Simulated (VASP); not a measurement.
All values below come from r2SCAN meta-GGA, VASP's PBE PAW potentials (set 64) (plane waves; VASP 6.6.1).

A VASP calculation is set up with these files.

File POSCAR:
```
KZnF3
1
    4.0500000000     0.0000000000     0.0000000000
    0.0000000000     4.0500000000     0.0000000000
    0.0000000000     0.0000000000     4.0500000000
K Zn F
1 1 3
Direct
  0.0000000000   0.0000000000   0.0000000000
  0.5000000000   0.5000000000   0.5000000000
  0.5000000000   0.0000000000   0.5000000000
  0.0000000000   0.5000000000   0.5000000000
  0.5000000000   0.5000000000   0.0000000000
```

INCAR:
```
# general
SYSTEM  = KZnF3
PREC    = Accurate
ENCUT   = 520   # plane-wave cut-off (eV)
LREAL   = .FALSE.
LASPH   = .TRUE.   # aspherical one-centre terms

# electronic loop
EDIFF   = 1E-8
NELM    = 100   # most electronic steps
ALGO    = Normal
LMAXMIX = 4
LMIXTAU = .TRUE.

# smearing
ISMEAR  = 0   # Gaussian
SIGMA   = 0.05

# functional
METAGGA = R2SCAN

# ions
IBRION  = 1   # quasi-Newton
NSW     = 30
ISIF    = 2
EDIFFG  = -0.001

# output
LWAVE   = .FALSE.
LCHARG  = .FALSE.
```

### KPOINTS
```
Automatic mesh
0
Gamma
5 5 5
```

POTCAR, in this order: K_sv Zn F (PBE.64 set). Program: vasp_std.

What VASP printed:

**OSZICAR**
```
       N       E                     dE             d eps       ncg     rms          rms(c)
DAV:   1     0.429185470196E+03    0.42919E+03   -0.23269E+04   500   0.202E+03
DAV:   2    -0.154213395701E+02   -0.44461E+03   -0.43261E+03   604   0.507E+02
DAV:   3    -0.502017322157E+02   -0.34780E+02   -0.34670E+02   576   0.155E+02
DAV:   4    -0.509570164360E+02   -0.75528E+00   -0.75437E+00   840   0.210E+01
DAV:   5    -0.509647252581E+02   -0.77088E-02   -0.77063E-02   608   0.179E+00    0.113E+01
DAV:   6    -0.404398216596E+02    0.10525E+02   -0.47687E+00   774   0.404E+01    0.782E+00
DAV:   7    -0.380811259678E+02    0.23587E+01   -0.31266E+00   791   0.195E+01    0.366E+00
DAV:   8    -0.430316249500E+02   -0.49505E+01   -0.16003E+00   724   0.249E+01    0.147E+00
DAV:   9    -0.374203649149E+02    0.56113E+01   -0.11350E+00   731   0.182E+01    0.126E+00
DAV:  10    -0.383448857562E+02   -0.92452E+00   -0.56218E-01   507   0.643E+00    0.415E-01
DAV:  11    -0.383065821515E+02    0.38304E-01   -0.21172E-02   560   0.223E+00    0.172E-01
DAV:  12    -0.383507773014E+02   -0.44195E-01   -0.12713E-02   532   0.168E+00    0.809E-02
DAV:  13    -0.383556687523E+02   -0.48915E-02   -0.29659E-03   728   0.851E-01    0.302E-02
DAV:  14    -0.383557848618E+02   -0.11611E-03   -0.65211E-04   605   0.275E-01    0.367E-02
DAV:  15    -0.383547872563E+02    0.99761E-03   -0.19815E-04   669   0.549E-01    0.163E-02
DAV:  16    -0.383561647146E+02   -0.13775E-02   -0.49022E-04   506   0.266E-01    0.199E-02
DAV:  17    -0.383561683724E+02   -0.36579E-05   -0.25754E-05   650   0.815E-02    0.155E-02
DAV:  18    -0.383561726488E+02   -0.42764E-05   -0.52619E-06   687   0.843E-02    0.694E-03
DAV:  19    -0.383561829452E+02   -0.10296E-04   -0.68260E-06   546   0.354E-02    0.406E-03
DAV:  20    -0.383561837729E+02   -0.82765E-06   -0.71491E-07   683   0.189E-02    0.175E-03
DAV:  21    -0.383561854953E+02   -0.17225E-05   -0.21785E-07   721   0.104E-02    0.900E-04
DAV:  22    -0.383561850202E+02    0.47510E-06   -0.21764E-07   647   0.517E-03    0.890E-04
DAV:  23    -0.383561855126E+02   -0.49240E-06   -0.36813E-08   451   0.630E-03    0.374E-04
DAV:  24    -0.383561856245E+02   -0.11191E-06   -0.10451E-08   355   0.151E-03    0.306E-04
DAV:  25    -0.383561857825E+02   -0.15796E-06   -0.13314E-08   366   0.166E-03    0.971E-05
DAV:  26    -0.383561858001E+02   -0.17568E-07   -0.17696E-09   265   0.425E-04    0.635E-05
DAV:  27    -0.383561858328E+02   -0.32690E-07   -0.30028E-10   264   0.505E-04    0.354E-05
DAV:  28    -0.383561858067E+02    0.26043E-07   -0.24867E-10   262   0.266E-04    0.503E-05
DAV:  29    -0.383561858337E+02   -0.27013E-07   -0.21938E-10   260   0.326E-04    0.326E-05
DAV:  30    -0.383561858366E+02   -0.28394E-08   -0.88875E-11   259   0.174E-04
   1 F= -.38356186E+02 E0= -.38356186E+02  d E =-.383562E+02
```

File OUTCAR:
```
------------------------ aborting loop because EDIFF is reached ----------------------------------------
  FORCE on cell =-STRESS in cart. coord.  units (eV):
  Direction    XX          YY          ZZ          XY          YZ          ZX
  --------------------------------------------------------------------------------------
  Total        0.0103760      0.0103760      0.0103760      0.0000000      0.0000000     -0.0000000
  in kB        0.2502513      0.2502513      0.2502513      0.0000000      0.0000000     -0.0000000
  external PRESSURE =       0.2502513 kB  Pullay stress =       0.0000000 kB
  volume of cell :       66.43
      direct lattice vectors                 reciprocal lattice vectors
     4.050000000  0.000000000  0.000000000     0.246913580  0.000000000  0.000000000
     0.000000000  4.050000000  0.000000000     0.000000000  0.246913580  0.000000000
     0.000000000  0.000000000  4.050000000     0.000000000  0.000000000  0.246913580
 POSITION                                       TOTAL-FORCE (eV/Angst)
 -----------------------------------------------------------------------------------
      0.00000      0.00000      0.00000         0.000000      0.000000      0.000000
      2.02500      2.02500      2.02500         0.000000      0.000000      0.000000
      2.02500      0.00000      2.02500         0.000000      0.000000      0.000000
      0.00000      2.02500      2.02500         0.000000      0.000000      0.000000
      2.02500      2.02500      0.00000         0.000000      0.000000      0.000000
 -----------------------------------------------------------------------------------
    total drift:                                0.000000      0.000000     -0.000000
  FREE ENERGIE OF THE ION-ELECTRON SYSTEM (eV)
  ---------------------------------------------------
  free  energy   TOTEN  =       -38.3561858366 eV

  energy  without entropy=      -38.3561858366  energy(sigma->0) =      -38.35618584

 reached required accuracy - stopping structural energy minimisation
```
(Selected blocks of OUTCAR.)

**OUTCAR**
```
 val. band max:       -1.4492673976   @ k =   0.4000   0.4000   0.0000

 cond. band min:       3.3406640995   @ k =   0.0000   0.0000   0.0000


 Fermi energy:        -1.1510283249

 k-point     1 :       0.0000    0.0000    0.0000
  band No.  band energies     occupation
      1     -29.4185      2.00000
      2     -24.0836      2.00000
      3     -23.4864      2.00000
      4     -23.4864      2.00000
      5     -12.1395      2.00000
      6     -12.1395      2.00000
      7     -12.1395      2.00000
      8      -5.4803      2.00000
      9      -5.4803      2.00000
     10      -5.4803      2.00000
     11      -4.5756      2.00000
     12      -4.5756      2.00000
     13      -4.5756      2.00000
     14      -4.2692      2.00000
     15      -4.2692      2.00000
     16      -3.4512      2.00000
     17      -3.4512      2.00000
     18      -3.4512      2.00000
     19      -3.2208      2.00000
     20      -3.2208      2.00000
     21      -3.2208      2.00000
     22       3.3407      0.00000
     23       8.0562      0.00000
     24       8.0562      0.00000
     25       9.0301      0.00000

 k-point     2 :       0.2000    0.0000    0.0000
  band No.  band energies     occupation
      1     -29.4108      2.00000
      2     -24.0397      2.00000
      3     -23.5271      2.00000
      4     -23.4845      2.00000
      5     -12.1391      2.00000
      6     -12.1243      2.00000
      7     -12.1243      2.00000
      8      -6.0871      2.00000
      9      -5.4531      2.00000
     10      -5.4531      2.00000
     11      -4.7396      2.00000
     12      -4.7396      2.00000
     13      -4.5742      2.00000
     14      -4.2690      2.00000
     15      -4.0814      2.00000
     16      -3.5240      2.00000
     17      -3.3956      2.00000
     18      -3.3956      2.00000
     19      -3.1770      2.00000
     20      -3.1770      2.00000
     21      -3.0989      2.00000
     22       4.0817      0.00000
     23       8.3399      0.00000
...
```

The compound is KZnF3 in the cubic perovskite structure. The cell was not relaxed at this level. The start is the result of an earlier pass.
